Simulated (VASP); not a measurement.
A convergence study with VASP on TiC (rock salt): one setting is varied, all else stays as given below, so the limit is that of these other settings. Each run relaxes cell and ions from the cell shown.

```yaml
crystal:
  lattice:
    - [0.00000, 2.16500, 2.16500]
    - [2.16500, 0.00000, 2.16500]
    - [2.16500, 2.16500, 0.00000]
  atoms:
    - { symbol: Ti, position: [0.00000, 0.00000, 0.00000] }
    - { symbol: C, position: [0.50000, 0.50000, 0.50000] }
```

All values below come from LDA (Ceperley-Alder, Perdew-Zunger), VASP's LDA PAW potentials (set 64) (plane waves; VASP). The tightest run used: 700 eV cut-off, 19×19×19 Γ-centred mesh, first-order Methfessel-Paxton smearing of 0.10 eV, potentials Ti_sv C.

Task: The settings run are 2×2×2 mesh; 3×3×3 mesh; 4×4×4 mesh; 5×5×5 mesh; 6×6×6 mesh; 7×7×7 mesh; 8×8×8 mesh; 9×9×9 mesh; 10×10×10 mesh; 11×11×11 mesh; 12×12×12 mesh; 13×13×13 mesh; 14×14×14 mesh; 15×15×15 mesh; 16×16×16 mesh; 17×17×17 mesh; 18×18×18 mesh; 19×19×19 mesh. From which on does the relaxed volume stay within 0.02 Å³/atom of the tightest run?

Result: From 5×5×5 mesh on: it is off by 0.020 there and by no more than 0.02 in any finer run, while 4×4×4 mesh is off by 0.035.
| setting | relaxed volume (Å³/atom) | E (eV/atom) | irreducible k-points | difference judged (Å³/atom) |
|---|---|---|---|---|
| 2×2×2 mesh | 10.222 | -9.5352 | 3 | 0.535 |
| 3×3×3 mesh | 9.735 | -10.1585 | 4 | 0.048 |
| 4×4×4 mesh | 9.652 | -10.2520 | 8 | 0.035 |
| 5×5×5 mesh | 9.668 | -10.2534 | 10 | 0.020 |
| 6×6×6 mesh | 9.690 | -10.2660 | 16 | 0.003 |
| 7×7×7 mesh | 9.687 | -10.2682 | 20 | 0.001 |
| 8×8×8 mesh | 9.687 | -10.2708 | 29 | 0.000 |
| 9×9×9 mesh | 9.688 | -10.2710 | 35 | 0.001 |
| 10×10×10 mesh | 9.689 | -10.2714 | 47 | 0.001 |
| 11×11×11 mesh | 9.690 | -10.2718 | 56 | 0.002 |
| 12×12×12 mesh | 9.688 | -10.2722 | 72 | 0.000 |
| 13×13×13 mesh | 9.687 | -10.2720 | 84 | 0.000 |
| 14×14×14 mesh | 9.687 | -10.2720 | 104 | 0.000 |
| 15×15×15 mesh | 9.687 | -10.2719 | 120 | 0.001 |
| 16×16×16 mesh | 9.687 | -10.2718 | 145 | 0.001 |
| 17×17×17 mesh | 9.687 | -10.2720 | 165 | 0.000 |
| 18×18×18 mesh | 9.687 | -10.2721 | 195 | 0.000 |
| 19×19×19 mesh | 9.688 | -10.2722 | 220 | 0.000 |

The compound is TiC in the rock salt structure.
